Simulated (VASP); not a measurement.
# La₅O₉: nudged elastic band

La₅O₉, defect, 14 atoms in the cell. PBE, nudged elastic band; PAW potentials La, O (PBE set).

Path: a La atom hops into a neighbouring La vacancy; Moving images: 3; Charge of the cell: -3.

## Input

INCAR.step1:
```
PREC = Normal ; ENCUT = 400
EDIFF = 1E-6 ; ISMEAR = 0
SIGMA = 0.05 ; LREAL = False
LASPH = True ; NELM = 100
ALGO = Normal ; LWAVE = False
LCHARG = False ; ISYM = 0
NELECT = 112.0 ; IBRION = 2
NSW = 100 ; ISIF = 2
EDIFFG = -0.02 ; POTIM = 0.5
KPAR = 6
```

INCAR.step3, as INCAR.step1 but for:
```
- IBRION = 2
- ISIF = 2
- EDIFFG = -0.02
- POTIM = 0.5
- KPAR = 6
+ IBRION = 1
+ POTIM = 0.3
+ EDIFFG = -0.05
+ SPRING = -5
+ IMAGES = 3
+ KPAR = 2
```

KPOINTS:
```
k-points
0
Gamma
  4 4 1
```

00/POSCAR:
```
La5O9
1.0
    3.9307778780      0.0000000000      0.0000000000
   -1.9653889390      3.4041534990      0.0000000000
    0.0000000000      0.0000000000     18.3358605600
La O
5 9
Direct
    0.3333319928      0.6666693860      0.4044604435
    0.3333319200      0.6666690525      0.7620943397
    0.6666658285      0.3333315708      0.2147850543
    0.6666670948      0.3333341151      0.5862695930
    0.6666702645      0.3333289813      0.9663440349
    0.0000034621      0.9999943330      0.9872215054
    0.9999972890      0.0000035737      0.3493726057
    0.0000007346      0.9999994538      0.6571947408
    0.3333338279      0.6666660853      0.2374576076
    0.3333339232      0.6666669481      0.5483229318
    0.3333346963      0.6666648572      0.8824581051
    0.6666630063      0.3333346562      0.1024712475
    0.6666657341      0.3333358952      0.4543579640
    0.6666668928      0.3333344250      0.7651112667
```

01/POSCAR:
```
La5O9
1.0
    3.9307778780      0.0000000000      0.0000000000
   -1.9653889390      3.4041534990      0.0000000000
    0.0000000000      0.0000000000     18.3358605600
La O
5 9
Direct
    0.3401473105      0.6598134726      0.4037920813
    0.3400512501      0.6600148074      0.7642887790
    0.6735253871      0.3264361283      0.2192105958
    0.6734575004      0.3265641565      0.5855618525
    0.5907521549      0.4093962119      0.9797212548
   -0.0015351439      1.0013894939      0.9920350172
    1.0068595910     -0.0069029040      0.3443321103
    0.0067887226      0.9932313808      0.6520121786
    0.3401905381      0.6597582105      0.2336915495
    0.3401222608      0.6598856047      0.5443384203
    0.3327684482      0.6672948956      0.8811594770
    0.6766705433      0.3232864350      0.1068609840
    0.6734815641      0.3264819263      0.4503896754
    0.6733865393      0.3266835138      0.7605274643
```

02/POSCAR:
```
La5O9
1.0
    3.9307778780      0.0000000000      0.0000000000
   -1.9653889390      3.4041534990      0.0000000000
    0.0000000000      0.0000000000     18.3358605600
La O
5 9
Direct
    0.3452813696      0.6546509877      0.4034202528
    0.3451792817      0.6548939902      0.7660113709
    0.6786317233      0.3213069213      0.2220551982
    0.6785189020      0.3215452645      0.5852133893
    0.5121288261      0.4881904900      0.9940823279
    0.0117221604      0.9879510181      0.9941906567
    1.0119619347     -0.0120254586      0.3404174523
    0.0118428524      0.9882251400      0.6480448497
    0.3452925994      0.6546270217      0.2307303672
    0.3451691400      0.6548408077      0.5412449786
    0.3363702268      0.6637071197      0.8797684070
    0.6874346459      0.3125017925      0.1082725839
    0.6786337220      0.3213575538      0.4472713065
    0.6784992823      0.3215606846      0.7571982991
```

03/POSCAR:
```
La5O9
1.0
    3.9307778780      0.0000000000      0.0000000000
   -1.9653889390      3.4041534990      0.0000000000
    0.0000000000      0.0000000000     18.3358605600
La O
5 9
Direct
    0.3503519918      0.6496313054      0.4030170193
    0.3502866404      0.6497608325      0.7687030464
    0.6837556391      0.3161752134      0.2239374934
    0.6836598880      0.3163752670      0.5848938881
    0.4330840989      0.5667658012      1.0084672211
    0.0253479151      0.9747967103      0.9963299252
    1.0170209985     -0.0170339177      0.3364091141
    0.0169456670      0.9830932778      0.6441631159
    0.3504246322      0.6495101243      0.2275934490
    0.3503265913      0.6497086175      0.5381726454
    0.3471505473      0.6528933011      0.8810609283
    0.6910100981      0.3089175937      0.1070075806
    0.6836868988      0.3163101827      0.4441267128
    0.6836150603      0.3164290242      0.7540393003
```

04/POSCAR:
```
La5O9
1.0
    3.9307778780      0.0000000000      0.0000000000
   -1.9653889390      3.4041534990      0.0000000000
    0.0000000000      0.0000000000     18.3358605600
La O
5 9
Direct
    0.3571427201      0.6428561549      0.4022489000
    0.3571428399      0.6428576975      0.7729188063
    0.6904775440      0.3095222371      0.2263427769
    0.6904792410      0.3095221306      0.5842864274
    0.3571379105      0.6428614887      1.0218647529
    0.0238044407      0.9761954670      1.0011298019
    1.0238094402     -0.0238086017      0.3311802460
    0.0238127105      0.9761872374      0.6391646842
    0.3571433021      0.6428566422      0.2232578221
    0.3571446590      0.6428554039      0.5342620157
    0.3571450660      0.6428552757      0.8852731435
    0.6904737384      0.3095247113      0.1058858927
    0.6904763695      0.3095235388      0.4400831825
    0.6904766848      0.3095239498      0.7500229880
```

POSCAR.step1:
```
La5O9
1.0
    3.9307778780      0.0000000000      0.0000000000
   -1.9653889390      3.4041534990      0.0000000000
    0.0000000000      0.0000000000     18.3358605600
La O
5 9
Direct
    0.3333333333      0.6666666667      0.4154118933
    0.3333333333      0.6666666667      0.7487452267
    0.6666666667      0.3333333333      0.2512547733
    0.6666666667      0.3333333333      0.5845881067
    0.6666666667      0.3333333333      0.9179214400
    0.0000000000      0.0000000000      0.0000000000
    0.0000000000      0.0000000000      0.3333333333
    0.0000000000      0.0000000000      0.6666666667
    0.3333333333      0.6666666667      0.2152968833
    0.3333333333      0.6666666667      0.5486302167
    0.3333333333      0.6666666667      0.8819635500
    0.6666666667      0.3333333333      0.1180364500
    0.6666666667      0.3333333333      0.4513697833
    0.6666666667      0.3333333333      0.7847031167
```

POSCAR.step2:
```
La5O9
1.0
    3.9307778780      0.0000000000      0.0000000000
   -1.9653889390      3.4041534990      0.0000000000
    0.0000000000      0.0000000000     18.3358605600
La O
5 9
Direct
    0.3333333333      0.6666666667      0.4154118933
    0.3333333333      0.6666666667      0.7487452267
    0.6666666667      0.3333333333      0.2512547733
    0.6666666667      0.3333333333      0.5845881067
    1.3333333333      0.6666666667      1.0820785600
    0.0000000000      0.0000000000      0.0000000000
    0.0000000000      0.0000000000      0.3333333333
    0.0000000000      0.0000000000      0.6666666667
    0.3333333333      0.6666666667      0.2152968833
    0.3333333333      0.6666666667      0.5486302167
    0.3333333333      0.6666666667      0.8819635500
    0.6666666667      0.3333333333      0.1180364500
    0.6666666667      0.3333333333      0.4513697833
    0.6666666667      0.3333333333      0.7847031167
```

Commands (each step's output is kept before the next begins):
```
cat potpaw_PBE.64/La/POTCAR potpaw_PBE.64/O/POTCAR > POTCAR
cp INCAR.step1 INCAR
cp POSCAR.step1 POSCAR
mpirun -np 6 vasp_std > vasp.out
cp POSCAR.step2 POSCAR
mpirun -np 6 vasp_std > vasp.out
# 00 and 04 hold the relaxed ends, the second shifted as a whole so that the mean position stays; the images between are interpolated (pair-distance (IDPP))
cp INCAR.step3 INCAR
mpirun -np 6 vasp_std > vasp.out
```

## Result

- Barrier (eV): 2.531
- Barrier of the reverse step (eV): 2.532
- Energy of the second end over the first (eV): 0.000
- Top of the path (share of its length): 0.50
- Length of the path (Å): 3.60
- Steps of the band: 31
- Ionic steps, all stages: 123
- Electronic steps, all stages: 1845

Energy along the relaxed band:

| Image | Distance along the path (Å) | Energy above the first end (eV) | Slope along the path (eV/Å) | Largest force across the path (eV/Å) |
|---|---|---|---|---|
| 0 | 0.000 | 0.000 | relaxed end |  |
| 1 | 0.900 | 0.197 | 0.609 | 0.038 |
| 2 | 1.799 | 2.531 | 0.080 | 0.034 |
| 3 | 2.698 | 0.200 | -0.616 | 0.036 |
| 4 | 3.597 | -0.000 | relaxed end |  |

The cell is La2O3 (15 atoms) with one La atom missing.

The two ends have the same energy within 0.01 eV.

Limits: the cell holds 14 atoms, so the vacancy or interstitial meets its own images and the barrier isn't that of a lone defect; the cell is charged against a uniform background; the barrier compares two equally charged cells; the middle image stays on the straight, symmetric line between the sites; a way around it wasn't tried.

VASP 6.6.1 took 5844 s on 6 cores (Intel Xeon Platinum 8375C @ 2.90GHz (Ice Lake)), a shared host.
